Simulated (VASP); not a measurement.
Input of a VASP 6.6.1 run:

File INCAR:

```
SYSTEM = SiB
PREC     = Accurate       ! precision mode
ENCUT    = 520            ! plane-wave cutoff, eV
EDIFF    = 1E-7           ! SCF threshold, eV
ISMEAR   = 0              ! smearing method
SIGMA    = 0.1            ! smearing width, eV
LREAL    = .False.        ! projectors in reciprocal space
LASPH    = .True.         ! aspherical terms in the spheres
NELM     = 120            ! most SCF steps
ALGO     = Normal         ! electronic algorithm
ISIF     = 3              ! what is computed and relaxed
LWAVE    = .False.        ! write WAVECAR
LCHARG   = .False.        ! write CHGCAR
GGA      = PE             ! functional
IBRION   = 2              ! ionic algorithm
NSW      = 60             ! ionic steps
EDIFFG   = -0.005         ! ionic threshold
POTIM    = 0.3            ! step
KPAR     = 4
```

KPOINTS

```
Automatic mesh
0
Gamma
  10 10 4
  0 0 0
```

File POSCAR:

```
SiB                                     
1.0
    3.4071850592      0.0000573899      0.0022538657
    1.6797055707      2.9980584285     -0.0012654342
    0.8866523981      0.6727323402      9.5015495240
  Si              B             
     4     4
Direct
     0.9378635179463242    0.2362693076163102    0.8797795143492148
     0.1517284005471033    0.9275224557435233    0.1237978287934363
     0.4330286236928352    0.5820215180289705    0.6408501024495805
     0.1728871140406450    0.9331138721111282    0.3773630282064071
     0.7757263385759707    0.9290953996762581    0.5789492590018956
     0.4931825934796650    0.2570846821716520    0.4322592882904289
     0.2707934632730384    0.5746738153631830    0.8678314054519826
     0.4748551184444185    0.3001731092889781    0.0539691034570567
```

Potentials or basis: VASP PAW PBE potentials, release 64 (Si, B).

The run is started by

```bash
$ cat potpaw_PBE.64/Si/POTCAR potpaw_PBE.64/B/POTCAR > POTCAR
$ mpirun -np 4 vasp_std > vasp.out
```

Question: Estimate the space group after relaxing (to 0.05 Å).

Answer: P1 (No. 1).

Question: What does it give for the band gap on the k mesh?

Answer: None (metal or under the smearing width).

Question: Predict the relaxed cell.

Answer: a = 3.407 Å, b = 3.437 Å, c = 9.567 Å, α = 83.91°, β = 84.65°, γ = 60.74°.

Final structure:
```
Si B
1.0
     3.40734   -0.00013    0.00223
     1.67962    2.99811   -0.00148
     0.88658    0.67208    9.50239
Si B
4 4
Direct
  0.93778 0.23632 0.87977
  0.15159 0.92750 0.12381
  0.43292 0.58211 0.64085
  0.17288 0.93312 0.37734
  0.77575 0.92906 0.57895
  0.49329 0.25710 0.43226
  0.27084 0.57465 0.86784
  0.47502 0.30010 0.05400
```

The PBE cell relaxation behind this (8 atoms in its input) took 1.9 min of wall time on 4 MPI ranks of Intel Xeon Platinum 8488C (Sapphire Rapids). The host was shared, so the time is rough.
